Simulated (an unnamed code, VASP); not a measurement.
# Cross-check of TiSi2Te2H2 (1T-TiTe2 under H-SiSi-H chair, AC) between VASP and the unnamed code, part 2 of 2

Wanted: the spread between two codes on one cell, functional and k mesh. Of the first pair: The structure shown is the start of the unnamed-code relaxation below; VASP solves that cell, so the two are compared at the walk's first step.

VASP 6.6.1 and the unnamed code.

So far: The starting structure; the unnamed code: relaxation, LDA.

## Step 3: VASP: single point, LDA, start cell, pair 1

Level of this step: LDA, no spin polarisation; plane waves and PAW (Te, Ti_sv, H, Si) (VASP).

The same cell, functional (in two slightly different forms), mesh and smearing now go to VASP, with its own data sets.

Lines of VASP's logs that name or quote its potential files are left out.

Contents of INCAR:

```
SYSTEM = TiSi2Te2H2
PREC = Accurate
ENCUT = 400
EDIFF = 1E-06
NELM = 120
ISMEAR = -1
SIGMA = 0.05
LREAL = .FALSE.
ALGO = Normal
GGA = CA
NBANDS = 24
LASPH = .TRUE.
LORBIT = 11
LWAVE = .FALSE.
LCHARG = .FALSE.
ISIF = 2
LDIPOL = .TRUE.
IDIPOL = 3
DIPOL = 0.5 0.5 0.51
LVHAR = .TRUE.
GGA_COMPAT = .FALSE.
NELMDL = -8
KPAR = 2
```

Contents of POSCAR:

```
TiSi2Te2H2
1.0
    3.7065000000      0.0000000000      0.0000000000
   -1.8532500000      3.2099230000      0.0000000000
    0.0000000000      0.0000000000     51.1559220000
Te Ti H Si
2 1 2 2
Direct
    0.6666666147      0.3333332295      0.4017130216
    0.3333333853      0.6666667705      0.4735702349
    0.0000000000      0.0000000000      0.4376416283
    0.3333333853      0.6666667705      0.5283048559
    0.0000000000      0.0000000000      0.5982869784
    0.3333333853      0.6666667705      0.5560631279
    0.0000000000      0.0000000000      0.5705287063
```

Contents of KPOINTS:

```
Automatic mesh
0
Gamma
12 12 1
0 0 0
```

Potentials, in the order of the species: Te, Ti_sv, H and Si (LDA family, release 64).

On the command line:

```console
> mpirun -np 2 vasp_std
```

Numbers of over 12 decimals in the logs are rounded to 6 here.

Log:

```text
[banner, memory and clock lines left out]
running    2 mpi-ranks, on    1 nodes
 distrk:  each k-point on    1 cores,    2 groups
 distr:  one band on    1 cores,    1 groups

 POSCAR found type information on POSCAR TeTiH Si
 POSCAR found :  4 types and       7 ions
 LDA part: xc-table for (Slater(with rela. corr.)+CA(PZ))
 , standard interpolation
|                                                                             |
|           W    W    AA    RRRRR   N    N  II  N    N   GGGG   !!!           |
|           W    W   A  A   R    R  NN   N  II  NN   N  G    G  !!!           |
|           W    W  A    A  R    R  N N  N  II  N N  N  G       !!!           |
|           W WW W  AAAAAA  RRRRR   N  N N  II  N  N N  G  GGG   !            |
|           WW  WW  A    A  R   R   N   NN  II  N   NN  G    G                |
|           W    W  A    A  R    R  N    N  II  N    N   GGGG   !!!           |
|                                                                             |
|     One of the lattice vectors is very long (>50 A), but AMIN is rather     |
|     large. This can spoil convergence since charge sloshing might occur     |
|     along the long lattice vector. If problems with convergence are         |
|     observed, try to decrease AMIN to a smaller value (e.g. 0.01).          |
|     Note: This warning only applies if the self-consistency cycle is        |
|     used.                                                                   |
|                                                                             |

 POSCAR, INCAR and KPOINTS ok, starting setup
 FFT: planning ... GRIDC
 FFT: planning ... GRID_SOFT
 FFT: planning ... GRID
 WAVECAR not read
 entering main loop
       N       E                     dE             d eps       ncg     rms          rms(c)
DAV:   1     0.194480466612E+03    0.19448E+03   -0.11619E+04  1096   0.819E+02
DAV:   2    -0.131738662680E+02   -0.20765E+03   -0.20041E+03  1360   0.209E+02
DAV:   3    -0.379274395741E+02   -0.24754E+02   -0.24570E+02  1488   0.690E+01
DAV:   4    -0.398154113639E+02   -0.18880E+01   -0.18835E+01  1464   0.174E+01
DAV:   5    -0.399315855198E+02   -0.11617E+00   -0.11617E+00  1280   0.319E+00
DAV:   6    -0.399326543155E+02   -0.10688E-02   -0.10687E-02  1312   0.456E-01
DAV:   7    -0.399326890415E+02   -0.34726E-04   -0.34726E-04  1368   0.732E-02
DAV:   8    -0.399326895868E+02   -0.54527E-06   -0.54556E-06  1240   0.975E-03    0.143E+01
DAV:   9    -0.401024292078E+02   -0.16974E+00   -0.44627E+01  1328   0.329E+01    0.200E+01
DAV:  10    -0.374693475478E+02    0.26331E+01   -0.31927E+01  1232   0.419E+01    0.870E+00
DAV:  11    -0.365039209946E+02    0.96543E+00   -0.54036E+00  1128   0.973E+00    0.404E+00
DAV:  12    -0.362467317864E+02    0.25719E+00   -0.97373E-01  1104   0.620E+00    0.159E+00
DAV:  13    -0.362440602961E+02    0.26715E-02   -0.75350E-02  1320   0.168E+00    0.129E+00
DAV:  14    -0.362407118570E+02    0.33484E-02   -0.37872E-02  1280   0.146E+00    0.726E-01
[...]
DAV:  23    -0.362334924974E+02   -0.14513E-03   -0.90826E-06  1128   0.164E-02    0.136E-02
DAV:  24    -0.362336002507E+02   -0.10775E-03   -0.85638E-06  1080   0.135E-02    0.731E-03
DAV:  25    -0.362336267754E+02   -0.26525E-04   -0.51672E-07   904   0.363E-03    0.639E-03
DAV:  26    -0.362336946375E+02   -0.67862E-04   -0.21307E-06   904   0.697E-03    0.355E-03
DAV:  27    -0.362337246215E+02   -0.29984E-04   -0.11980E-06   896   0.381E-03    0.284E-03
DAV:  28    -0.362337368082E+02   -0.12187E-04   -0.27768E-07   752   0.251E-03    0.175E-03
DAV:  29    -0.362337518836E+02   -0.15075E-04   -0.62257E-07   744   0.293E-03    0.150E-03
DAV:  30    -0.362337527179E+02   -0.83426E-06   -0.49942E-08   752   0.147E-03
   1 F= -.36233753E+02 E0= -.36227121E+02  d E =-.132638E-01
```

OUTCAR, selected parts (step 3):

```text
ion  position               nearest neighbor table
   1  0.667  0.333  0.402-   3 2.82   3 2.82   3 2.82
   2  0.333  0.667  0.474-   3 2.82   3 2.82   3 2.82
   3  0.000  0.000  0.438-   2 2.82   2 2.82   1 2.82   1 2.82   2 2.82   1 2.82
   4  0.333  0.667  0.528-   6 1.42
   5  0.000  0.000  0.598-   7 1.42
   6  0.333  0.667  0.556-   4 1.42   7 2.26   7 2.26   7 2.26
   7  0.000  0.000  0.571-   5 1.42   6 2.26   6 2.26   6 2.26

  LATTYP: Found a hexagonal cell.
 ALAT       =     3.7065000000
 C/A-ratio  =    13.8016786726

 Subroutine GETGRP returns: Found  6 space group operations
 (whereof  6 operations were pure point group operations)

The static configuration has the point symmetry C_3v.

 Found     19 irreducible k-points:

   k-points           NKPTS =     19   k-points in BZ     NKDIM =     19   number of bands    NBANDS=     24

   dimension x,y,z NGX =    24 NGY =   24 NGZ =  336
   dimension x,y,z NGXF=    48 NGYF=   48 NGZF=  672

   ENCUT  =  400.0 eV  29.40 Ry    5.42 a.u.   6.04  6.04 83.42*2*pi/ulx,y,z

   NELECT =      34.0000    total number of electrons

 k-points in reciprocal lattice and weights: Automatic mesh
   0.00000000  0.00000000  0.00000000       0.007
   0.08333333 -0.00000000  0.00000000       0.042
   0.16666667 -0.00000000  0.00000000       0.042
   0.25000000  0.00000000  0.00000000       0.042
   0.33333333  0.00000000  0.00000000       0.042
   0.41666667 -0.00000000  0.00000000       0.042
   0.50000000  0.00000000  0.00000000       0.021
   0.08333333  0.08333333  0.00000000       0.042
   0.16666667  0.08333333  0.00000000       0.083
[...]
0.33333333  0.25000000  0.00000000       0.083
   0.33333333  0.33333333  0.00000000       0.014

 dipolmoment           0.000000      0.000000     -0.012498 electrons x Angstroem

 average (electrostatic) potential at core
       1 -97.4567       2 -97.4778       3 -84.1439       4 -39.0956       5 -39.0476
       6 -92.6857       7 -92.7077

 E-fermi :  -2.6807

 k-point     1 :       0.0000    0.0000    0.0000
  band No.  band energies     occupation
    ...
     11      -4.2113      2.00000
     12      -3.8279      2.00000
     13      -3.8279      2.00000
     14      -2.7612      1.66678
     15      -2.7612      1.66675
     16      -2.3499      0.00268
     17      -2.1982      0.00013
     18      -2.1982      0.00013
     19      -1.3659      0.00000
     20      -1.3659      0.00000
    ...

 k-point     2 :       0.0833   -0.0000    0.0000
  band No.  band energies     occupation
    ...
     12      -3.8196      2.00000
     13      -3.7215      2.00000
     14      -3.4330      2.00000
     15      -2.9434      1.98961
     16      -2.6529      0.72926
     17      -2.3861      0.00551
     18      -2.3100      0.00120
     19      -1.4959      0.00000
     20      -1.2655      0.00000
     21       0.0993      0.00000
    ...

 k-point     3 :       0.1667   -0.0000    0.0000
  band No.  band energies     occupation
    ...
     13      -3.8259      2.00000
     14      -3.8197      2.00000
     15      -3.5950      2.00000
     16      -3.3461      2.00000
     17      -2.7163      1.34235
     18      -2.3933      0.00637
     19      -1.5380      0.00000
     20      -1.1823      0.00000
     21      -0.4959      0.00000
     22       0.0731      0.00000
    ...

  Total       -0.4010615     -0.4010615      1.3346744      0.0000000      0.0000000     -0.0000000
  in kB       -1.0557644     -1.0557643      3.5134305      0.0000000      0.0000000     -0.0000000
  external PRESSURE =       0.4673006 kB  Pullay stress =       0.0000000 kB

  energy-cutoff  :      400.00
  volume of cell :      608.63
      direct lattice vectors                 reciprocal lattice vectors
     3.706500000  0.000000000  0.000000000     0.269796304  0.155766976  0.000000000
    -1.853250000  3.209923000  0.000000000     0.000000000  0.311533953  0.000000000
     0.000000000  0.000000000 51.155922000     0.000000000  0.000000000  0.019548079

 POSITION                                       TOTAL-FORCE (eV/Angst)
 -----------------------------------------------------------------------------------
      1.85325      1.06997     20.55000         0.000000     -0.000000      1.055164
      0.00000      2.13995     24.22592        -0.000000      0.000000     -1.187184
      0.00000      0.00000     22.38796        -0.000000      0.000000      0.024239
      0.00000      2.13995     27.02592         0.000000      0.000000     -1.631162
      0.00000      0.00000     30.60592        -0.000000      0.000000      1.604668
      0.00000      2.13995     28.44592        -0.000000      0.000000      1.229052
      0.00000      0.00000     29.18592        -0.000000      0.000000     -1.094777
 -----------------------------------------------------------------------------------
    total drift:                                0.000000     -0.000043      0.000560

  FREE ENERGIE OF THE ION-ELECTRON SYSTEM (eV)
  ---------------------------------------------------
  free  energy   TOTEN  =       -36.2337527179 eV

  energy  without entropy=      -36.2204888922  energy(sigma->0) =      -36.22712081

 vacuum level on the upper side and lower side of the slab         2.176         2.366

 total charge
# of ion       s       p       d       tot
------------------------------------------
    1        1.393   1.975   0.035   3.402
    2        1.394   1.976   0.035   3.406
    3        2.161   6.107   1.863  10.131
    4        0.577   0.018   0.000   0.595
    5        0.579   0.017   0.000   0.596
    6        0.758   1.073   0.000   1.831
    7        0.756   1.071   0.000   1.828
--------------------------------------------------
tot          7.618  12.238   1.933  21.789

[... 3 further parts left out ...]
```

This run has no spin polarisation, so a moment on Ti, if there is one, isn't seen.

## Step 4: Comparison

Known differences besides the potentials themselves: the two LDA forms differ slightly; the unnamed code cuts the interaction across the vacuum, VASP repeats the sheet with a dipole correction (LDIPOL); the data sets hold 54 valence electrons in the unnamed code (on its default PAW (the set named soft_2) files) and 34 in VASP; the cutoff is 420 eV in the unnamed code and 400 eV in VASP; VASP's log shows a relativistic correction to its local exchange, the unnamed code's none. Total energies have different zeros and are not compared.

Forces (eV/Å; atoms numbered as in POSCAR):

| atom | unnamed code x, y, z | VASP x, y, z |
| --- | --- | --- |
| Te1 | 0.000, 0.000, 1.087 | 0.000, 0.000, 1.055 |
| Te2 | 0.000, 0.000, -1.217 | 0.000, 0.000, -1.187 |
| Ti3 | 0.000, 0.000, 0.023 | 0.000, 0.000, 0.024 |
| H4 | 0.000, 0.000, -1.618 | 0.000, 0.000, -1.631 |
| H5 | 0.000, 0.000, 1.593 | 0.000, 0.000, 1.605 |
| Si6 | 0.000, 0.000, 1.232 | 0.000, 0.000, 1.229 |
| Si7 | 0.000, 0.000, -1.099 | 0.000, 0.000, -1.095 |

The forces differ by 10 meV/Å r.m.s., which is 1.5 % of the r.m.s. force of 0.706 eV/Å (both taken over all components). Where the cell holds vacuum, a pressure given here is an average over it and none of the material.

## Step 5: unnamed code: relaxation, LDA

This run makes the geometry at which the two programs are then compared.

The structure compared here is the end of the unnamed-code relaxation.

This is the run of step 2 again, met here at its other cell.

## Step 6: VASP: single point, LDA, relaxed cell, pair 2

The same cell, functional (in two slightly different forms), mesh and smearing now go to VASP, with its own data sets.

INCAR is that of step 3.

Contents of POSCAR:

```
TiSi2Te2H2
1.0
    3.7423369039      0.0000000000      0.0000000000
   -1.8711684519      3.2409588283      0.0000000000
    0.0000000000      0.0000000000     51.1559216553
Te Ti H Si
2 1 2 2
Direct
    0.6666666667      0.3333333333      0.4033839354
    0.3333333333      0.6666666667      0.4691634514
    0.0000000000      0.0000000000      0.4363129671
    0.3333333333      0.6666666667      0.5273758176
    0.0000000000      0.0000000000      0.6011926273
    0.3333333333      0.6666666667      0.5568395444
    0.0000000000      0.0000000000      0.5718401970
```

KPOINTS is that of step 3.

On the command line:

```console
> mpirun -np 2 vasp_std
```

Log:

```text
[banner, memory and clock lines left out]
running    2 mpi-ranks, on    1 nodes
[...]
LDA part: xc-table for (Slater(with rela. corr.)+CA(PZ))
 , standard interpolation
 [... a notice as in an earlier step ...]

 POSCAR, INCAR and KPOINTS ok, starting setup
[...]
entering main loop
       N       E                     dE             d eps       ncg     rms          rms(c)
DAV:   1     0.196334872121E+03    0.19633E+03   -0.11621E+04  1112   0.818E+02
DAV:   2    -0.131548446223E+02   -0.20949E+03   -0.20202E+03  1384   0.207E+02
DAV:   3    -0.377260479615E+02   -0.24571E+02   -0.24448E+02  1488   0.691E+01
DAV:   4    -0.396898014300E+02   -0.19638E+01   -0.19576E+01  1432   0.175E+01
[...]
DAV:  29    -0.365471187713E+02   -0.62689E-05   -0.20319E-07   728   0.139E-03    0.339E-04
DAV:  30    -0.365471215621E+02   -0.27908E-05   -0.66336E-08   784   0.101E-03    0.359E-04
DAV:  31    -0.365471225105E+02   -0.94845E-06   -0.12366E-08   736   0.509E-04
   1 F= -.36547123E+02 E0= -.36541384E+02  d E =-.114762E-01
```

Parts of OUTCAR (step 6):

```text
  Total       -0.0779733     -0.0779733     -0.0253015     -0.0000000      0.0000000      0.0000000
  in kB       -0.2013466     -0.2013466     -0.0653347     -0.0000000      0.0000000      0.0000000
  external PRESSURE =      -0.1560093 kB  Pullay stress =       0.0000000 kB

 POSITION                                       TOTAL-FORCE (eV/Angst)
 -----------------------------------------------------------------------------------
      1.87117      1.08032     20.63548        -0.000000     -0.000000     -0.035487
     -0.00000      2.16064     24.00049         0.000000     -0.000000      0.033866
      0.00000      0.00000     22.31999        -0.000000      0.000000      0.001899
     -0.00000      2.16064     26.97840        -0.000000      0.000000     -0.009403
      0.00000      0.00000     30.75456        -0.000000      0.000000      0.007510
     -0.00000      2.16064     28.48564        -0.000000      0.000000     -0.000505
      0.00000      0.00000     29.25301         0.000000      0.000000      0.002120
 -----------------------------------------------------------------------------------
    total drift:                                0.000000     -0.000000      0.000520

  FREE ENERGIE OF THE ION-ELECTRON SYSTEM (eV)
  ---------------------------------------------------
  free  energy   TOTEN  =       -36.5471225105 eV

  energy  without entropy=      -36.5356463041  energy(sigma->0) =      -36.54138441

[... 1 part as in an earlier step ...]

[... 2 further parts left out ...]
[key lines of the parts left out:]
E-fermi :  -2.8173
```

## Step 7: Side by side

What differs besides the data sets and the points named for the pairs above, as far as they apply: the data sets hold 54 valence electrons in the unnamed code (on its default PAW (the set named soft_2) files) and 34 in VASP. Total energies have different zeros and are not compared.

The largest component of a force difference here is 35 meV/Å. Where the cell holds vacuum, a pressure given here is an average over it and none of the material.

## Step 8: What came out

```
r.m.s. force difference (single point, LDA, start cell, pair 1)   : 1.5 % of the r.m.s. force
r.m.s. force difference (single point, LDA, relaxed cell, pair 2) : 11 meV/Å
```

**Reading.** The r.m.s. force difference is 11 meV/Å (single point, LDA, relaxed cell, pair 2), within the 12 meV/Å picked in this series as the mark of a large difference. The data sets hold unlike numbers of valence electrons (54 in the unnamed code and 34 in VASP), so part of the differences may come from the potentials. How closely two codes agree says nothing of how well the functional describes the real material.

[Lines on the potential files, build, host, timing and source positions are cut from VASP's logs without a mark.]

[Logs are printed without paths, hosts, clocks, repeated set-up lines and the standing remarks that a program may print on its own settings, such as how far it seeks lower states.]

[Hosts, paths, dates, database ids (printed as entryN), source tags and the programs' standing remarks are cut or masked in the printed files.]

[VASP runs that did not converge can be left out without a line of their own.]
